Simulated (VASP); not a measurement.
All values below come from TPSS meta-GGA, VASP's PBE PAW potentials (set 64) (plane waves; VASP 6.6.1).

The input files of a VASP run:

File KPOINTS:
```
Automatic mesh
0
Gamma
6 6 6
0 0 0
```

File POSCAR:
```
SrCl2
1.0
  0.0000000000   3.4747508436   3.4747508436
  3.4747508436   0.0000000000   3.4747508436
  3.4747508436   3.4747508436   0.0000000000
Sr Cl
1 2
Cartesian
  0.0000000000   0.0000000000   0.0000000000
  1.7373754218   1.7373754218   1.7373754218
  5.2121262654   5.2121262654   5.2121262654
```

### INCAR
```
! general
SYSTEM =SrCl2
PREC   =Accurate
ENCUT  =520   ! plane-wave cut-off (eV)
LREAL  =.FALSE.   ! projection in real space or not
LASPH  =.TRUE.   ! aspherical one-centre terms

! electronic loop
EDIFF  =1E-7   ! SCF stop (eV)
NELM   =100   ! most electronic steps
ALGO   =Normal   ! blocked Davidson
LMAXMIX=4   ! l cut-off of mixed one-centre charges
LMIXTAU=.TRUE.

! smearing
ISMEAR =0   ! Gaussian
SIGMA  =0.05

! functional
METAGGA=TPSS

! ions
ISIF   =2

! output
LWAVE  =.FALSE.
LCHARG =.FALSE.
```

POTCAR, in this order: Sr_sv Cl (PBE.64 set). Program: vasp_std.

**Question.** What does the run give for the energy per atom (σ→0), pressure, band gap (on the k-mesh)?

**Answer.** 
- energy per atom (σ→0) = -10.940 eV/atom
- band gap (on the k-mesh) = 5.85 eV
- pressure = 1.22 GPa

### OSZICAR
```
...
DAV:  15    -0.328203865942E+02   -0.12412E-03   -0.83325E-05   832   0.714E-02    0.284E-02
DAV:  16    -0.328203130586E+02    0.73536E-04   -0.20405E-05   592   0.469E-02    0.302E-02
DAV:  17    -0.328204257979E+02   -0.11274E-03   -0.10087E-04   576   0.952E-02    0.102E-02
DAV:  18    -0.328204263309E+02   -0.53296E-06   -0.29174E-06   776   0.174E-02    0.848E-03
DAV:  19    -0.328204258941E+02    0.43677E-06   -0.53233E-07   648   0.721E-03    0.479E-03
DAV:  20    -0.328204274636E+02   -0.15695E-05   -0.82705E-07   536   0.869E-03    0.295E-03
DAV:  21    -0.328204273941E+02    0.69573E-07   -0.78280E-08   560   0.278E-03
   1 F= -.32820427E+02 E0= -.32820427E+02  d E =-.109221E-17
```

The compound is SrCl2 in the fluorite structure. This cell is one point of a volume scan, at 0.97 of the reference volume.
